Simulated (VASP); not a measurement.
Method: LDA (Ceperley-Alder, Perdew-Zunger), VASP's LDA PAW potentials (set 64) (plane waves; VASP).

The input files of a VASP run:

POSCAR:
```
SiC
1.0
  3.1251902168   0.0000000000   0.0000000000
  0.0000000000   3.1251902168   0.0000000000
  0.0000000000   0.0000000000   4.2655625948
Si C
2 2
Cartesian
  3.1251902168   0.0000000000   0.0000000000
  1.5625951084   1.5625951084   2.1327812974
  1.5625951084   3.1251902168   1.0663906487
  3.1251902168   1.5625951084   3.1991719461
```

INCAR:
```
ALGO = Normal
EDIFF = 1E-6
EDIFFG = -0.01
ENCUT = 620
IBRION = 2
ISIF = 3
ISMEAR = 0
LASPH = .TRUE.
LATTICE_CONSTRAINTS = .FALSE. .FALSE. .TRUE.
LCHARG = .FALSE.
LREAL = .FALSE.
LWAVE = .FALSE.
NELM = 100
NSW = 30
PREC = Accurate
SIGMA = 0.05
SYSTEM = SiC
```

File KPOINTS:
```
Automatic mesh
0
Gamma
7 7 5
```

POTCAR, in this order: Si C (LDA.64 set). Program: vasp_std.

The run wrote:

**OSZICAR**
```
       N       E                     dE             d eps       ncg     rms          rms(c)
DAV:   1     0.379257174884E+02    0.37926E+02   -0.83117E+03   720   0.135E+03
DAV:   2    -0.339283492365E+02   -0.71854E+02   -0.66001E+02  1036   0.197E+02
DAV:   3    -0.372263181871E+02   -0.32980E+01   -0.32834E+01   928   0.434E+01
DAV:   4    -0.372680995044E+02   -0.41781E-01   -0.41750E-01   896   0.566E+00
DAV:   5    -0.372689074757E+02   -0.80797E-03   -0.80780E-03   924   0.733E-01    0.127E+01
DAV:   6    -0.334024337582E+02    0.38665E+01   -0.11644E+01   892   0.217E+01    0.581E+00
DAV:   7    -0.332872396262E+02    0.11519E+00   -0.10079E+00   924   0.680E+00    0.239E+00
DAV:   8    -0.332488498676E+02    0.38390E-01   -0.63691E-02   832   0.180E+00    0.636E-01
DAV:   9    -0.332446926304E+02    0.41572E-02   -0.83278E-03   892   0.672E-01    0.126E-01
DAV:  10    -0.332447386003E+02   -0.45970E-04   -0.52441E-04   880   0.179E-01    0.666E-02
DAV:  11    -0.332447393216E+02   -0.72131E-06   -0.21985E-05   900   0.432E-02    0.181E-02
DAV:  12    -0.332447380477E+02    0.12740E-05   -0.27284E-06   776   0.109E-02    0.612E-03
DAV:  13    -0.332447379677E+02    0.79939E-07   -0.73132E-07   516   0.540E-03
   1 F= -.33244738E+02 E0= -.33244738E+02  d E =-.332447E+02
```

File OUTCAR:
```
------------------------ aborting loop because EDIFF is reached ----------------------------------------
  FORCE on cell =-STRESS in cart. coord.  units (eV):
  Direction    XX          YY          ZZ          XY          YZ          ZX
  --------------------------------------------------------------------------------------
  Total       -2.2192839     -2.2192839     -0.0101271      0.0000000     -0.0000000      0.0000000
  in kB      -85.3481697    -85.3481697     -0.3894614      0.0000000     -0.0000000      0.0000000
  external PRESSURE =     -57.0286003 kB  Pullay stress =       0.0000000 kB
  volume of cell :       41.66
      direct lattice vectors                 reciprocal lattice vectors
     3.125190217  0.000000000  0.000000000     0.319980523  0.000000000  0.000000000
     0.000000000  3.125190217  0.000000000     0.000000000  0.319980523  0.000000000
     0.000000000  0.000000000  4.265562595     0.000000000  0.000000000  0.234435664
  FREE ENERGIE OF THE ION-ELECTRON SYSTEM (eV)
  ---------------------------------------------------
  free  energy   TOTEN  =       -33.2447379677 eV

  energy  without entropy=      -33.2447379677  energy(sigma->0) =      -33.24473797

 reached required accuracy - stopping structural energy minimisation
```
(Selected blocks of OUTCAR.)

### OUTCAR
```
 val. band max:        8.1416420320   @ k =   0.0000   0.0000   0.0000

 cond. band min:       9.0910239764   @ k =   0.0000   0.0000   0.0000


 Fermi energy:         8.3799956499

 k-point     1 :       0.0000    0.0000    0.0000
  band No.  band energies     occupation
      1      -7.2760      2.00000
      2      -2.0186      2.00000
      3       0.4931      2.00000
      4       4.5602      2.00000
      5       4.5602      2.00000
      6       7.9150      2.00000
      7       7.9150      2.00000
      8       8.1416      2.00000
      9       9.0910      0.00000
     10      11.7435      0.00000
     11      14.1930      0.00000
     12      15.0732      0.00000

 k-point     2 :       0.1429    0.0000    0.0000
  band No.  band energies     occupation
      1      -7.0168      2.00000
      2      -1.9866      2.00000
      3       0.6730      2.00000
      4       3.3946      2.00000
      5       4.7565      2.00000
      6       6.8383      2.00000
      7       7.6112      2.00000
      8       7.8616      2.00000
      9       9.9203      0.00000
     10      12.9993      0.00000
     11      14.6256      0.00000
     12      15.0781      0.00000

 k-point     3 :       0.2857    0.0000    0.0000
  band No.  band energies     occupation
      1      -6.2523      2.00000
      2      -2.2894      2.00000
      3       0.9950      2.00000
      4       2.4247      2.00000
      5       4.8546      2.00000
      6       5.3154      2.00000
      7       6.2635      2.00000
      8       7.6005      2.00000
      9      11.0153      0.00000
     10      14.8956      0.00000
     11      15.2467      0.00000
     12      15.7004      0.00000

 k-point     4 :       0.4286    0.0000    0.0000
  band No.  band energies     occupation
      1      -5.0350      2.00000
      2      -3.5297      2.00000
      3       1.6145      2.00000
      4       2.9922      2.00000
      5       3.1835      2.00000
      6       4.6344      2.00000
...
```

The compound is SiC in the zinc blende structure. This cell is a film held at an in-plane strain of +2 % and +2 %. It holds two primitive cells, so the X point along c folds onto Γ: the conduction band minimum printed at Γ is the X valley, and the gap is indirect in the primitive cell.
